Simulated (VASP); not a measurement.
OSZICAR of a VASP run on AuAl₂ (fluorite):

OSZICAR:
```
       N       E                     dE             d eps       ncg     rms          rms(c)
DAV:   1     0.592930849557E+02    0.59293E+02   -0.71220E+03   856   0.115E+03
DAV:   2    -0.129538402044E+02   -0.72247E+02   -0.66308E+02   932   0.203E+02
DAV:   3    -0.148724996161E+02   -0.19187E+01   -0.18832E+01  1060   0.328E+01
DAV:   4    -0.148889440532E+02   -0.16444E-01   -0.16424E-01   968   0.344E+00
DAV:   5    -0.148891697319E+02   -0.22568E-03   -0.22567E-03  1088   0.435E-01    0.983E+00
DAV:   6    -0.135633585152E+02    0.13258E+01   -0.69844E+00   956   0.298E+01    0.395E+00
DAV:   7    -0.134780905158E+02    0.85268E-01   -0.30720E-01   896   0.658E+00    0.184E+00
DAV:   8    -0.134411550986E+02    0.36935E-01   -0.26084E-02   984   0.121E+00    0.423E-01
DAV:   9    -0.134394442900E+02    0.17108E-02   -0.36022E-03   988   0.708E-01    0.203E-01
DAV:  10    -0.134395072173E+02   -0.62927E-04   -0.17294E-04   944   0.124E-01    0.385E-02
DAV:  11    -0.134394989722E+02    0.82451E-05   -0.85904E-06  1024   0.262E-02    0.129E-02
DAV:  12    -0.134394989707E+02    0.15227E-08   -0.72764E-07   612   0.713E-03
   1 F= -.11819482E+02 E0= -.11819436E+02  d E =-.118195E+02
```

Task: Which electronic solver shows in the log?

Result: It is blocked Davidson (ALGO = Normal, or the opening steps of other solvers). The INCAR had ALGO = Normal.

Task: Can the final energy be trusted as converged?

Result: The calculation finished and met its thresholds. It stopped with EDIFF = 1E-6, NELM = 100, NSW = 40 and EDIFFG = -0.02 after 1 ionic step (PBEsol GGA, plane waves, VASP's PBE PAW potentials (set 64)).

The compound is AuAl2 in the fluorite structure. This run is itself a relaxation under an external pressure of 5 GPa (PSTRESS = 50), so F in the last line is the enthalpy: it includes the PV term, which the energies of the DAV lines leave out. The electron count is odd and the run is not spin-polarised, which forces a metal.
